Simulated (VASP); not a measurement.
# HPtBr3: single point with PBE

Crystal: HPtBr3.

```
CELL_PARAMETERS angstrom
4.68425 0.00000 0.00000
0.00000 4.68425 0.00000
0.00000 0.00000 4.68425
ATOMIC_POSITIONS crystal
H 0.50000 0.50000 0.50000
Pt 0.00000 0.00000 0.00000
Br 0.50000 0.50000 0.00000
Br 0.00000 0.50000 0.50000
Br 0.50000 0.00000 0.50000
```

The cell was built by a generator and needn't be a form met in nature.

- Program: VASP 6.6.1
- Task: single point
- Functional: PBE
- Potentials or basis: VASP PAW PBE potentials, release 64 (H, Pt, Br)
- Cutoff: 520 eV
- k mesh: 6 × 6 × 6
- Occupations: fermi-dirac, width 0.05 eV
- Spin: no spin polarisation
- Further INCAR settings: ALGO = Normal; EDIFF = 1e-07; NBANDS = 24

```json
{
 "Pressure": "-2.2 GPa",
 "Band gap on the k mesh": "none (metal or under the smearing width)"
}
```

Levels at points of the mesh, in eV from the Fermi level:
```
           k point  band 13  band 14  band 15  band 16  band 17  band 18  band 19  band 20
(0.00, 0.00, 0.00)    -1.16    -1.16    -1.16    -0.34    -0.34    -0.34     0.05     8.02
(0.50, 0.00, 0.00)    -1.13    -1.00     0.03     0.20     0.20     1.76     2.45     4.83
(0.50, 0.50, 0.00)    -0.96    -0.21     0.00     0.00     0.37     2.13     3.05     5.51
(0.50, 0.50, 0.50)    -0.44    -0.16    -0.16    -0.07    -0.07    -0.07     3.75     8.31
```

It took 57 s on 1 thread of Intel(R) Xeon(R) Platinum 8488C (Sapphire Rapids), on a shared host, peak memory 0.23 GiB.

Spin-orbit coupling is left out, which matters for the levels of Pt.
